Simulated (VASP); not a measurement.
OSZICAR of a VASP run on Ca (fcc):

File OSZICAR:
```
       N       E                     dE             d eps       ncg     rms          rms(c)
DAV:   1     0.176481203691E+03    0.17648E+03   -0.14278E+06  1008   0.519E+06
DAV:   2    -0.820636340812E+03   -0.99712E+03   -0.97935E+03  1662   0.900E+02
DAV:   3    -0.386906968041E+03    0.43373E+03   -0.41351E+03  1800   0.458E+02
DAV:   4    -0.114455741010E+04   -0.75765E+03   -0.11426E+04  1861   0.223E+02
DAV:   5    -0.186512782053E+04   -0.72057E+03   -0.18843E+04  1828   0.540E+02    0.239E+00
DAV:   6    -0.844512295571E+01    0.18567E+04   -0.43655E+02  1377   0.784E+01    0.139E+00
DAV:   7    -0.859154527656E+01   -0.14642E+00   -0.96080E-01  1600   0.814E+00    0.145E+00
DAV:   8    -0.890350499507E+01   -0.31196E+00   -0.21988E-01  1364   0.364E+00    0.265E+00
DAV:   9    -0.855715950894E+01    0.34635E+00   -0.42452E-01  1192   0.522E+00    0.414E-01
DAV:  10    -0.855793051983E+01   -0.77101E-03   -0.30884E-02  1318   0.179E+00    0.327E-01
DAV:  11    -0.855846579221E+01   -0.53527E-03   -0.58729E-03  1502   0.512E-01    0.138E-01
DAV:  12    -0.855339708017E+01    0.50687E-02   -0.12516E-03  1229   0.231E-01    0.136E-01
DAV:  13    -0.856515804365E+01   -0.11761E-01   -0.96159E-03  1377   0.531E-01    0.812E-02
DAV:  14    -0.856546641407E+01   -0.30837E-03   -0.44638E-04  1157   0.219E-01    0.281E-02
DAV:  15    -0.856544008947E+01    0.26325E-04   -0.59311E-05  1217   0.705E-02    0.267E-02
DAV:  16    -0.856550868452E+01   -0.68595E-04   -0.84389E-05  1077   0.830E-02    0.183E-02
DAV:  17    -0.856557975140E+01   -0.71067E-04   -0.21699E-05  1172   0.365E-02    0.175E-02
DAV:  18    -0.856557853988E+01    0.12115E-05   -0.88833E-06  1709   0.307E-02    0.111E-02
DAV:  19    -0.856557391104E+01    0.46288E-05   -0.38814E-06  1072   0.190E-02    0.607E-03
DAV:  20    -0.856557531429E+01   -0.14033E-05   -0.88595E-07  1257   0.980E-03    0.307E-03
DAV:  21    -0.856557487928E+01    0.43502E-06   -0.54216E-07  1628   0.750E-03    0.166E-03
DAV:  22    -0.856557499190E+01   -0.11262E-06   -0.54460E-07  1085   0.597E-03    0.614E-04
DAV:  23    -0.856557506158E+01   -0.69682E-07   -0.10547E-07  1091   0.285E-03
   1 F= -.85655751E+01 E0= -.85655326E+01  d E =-.127287E-03
```

Which electronic solver shows in the log?

It is blocked Davidson (ALGO = Normal, or the opening steps of other solvers). The INCAR had ALGO = Normal.

Can the final energy be trusted as converged?

The calculation finished and met its thresholds. It stopped with EDIFF = 1E-7, NELM = 100 (TPSS meta-GGA, plane waves, VASP's PBE PAW potentials (set 64)).

The compound is Ca in the fcc structure. This cell is one point of a volume scan, at 0.94 of the reference volume.
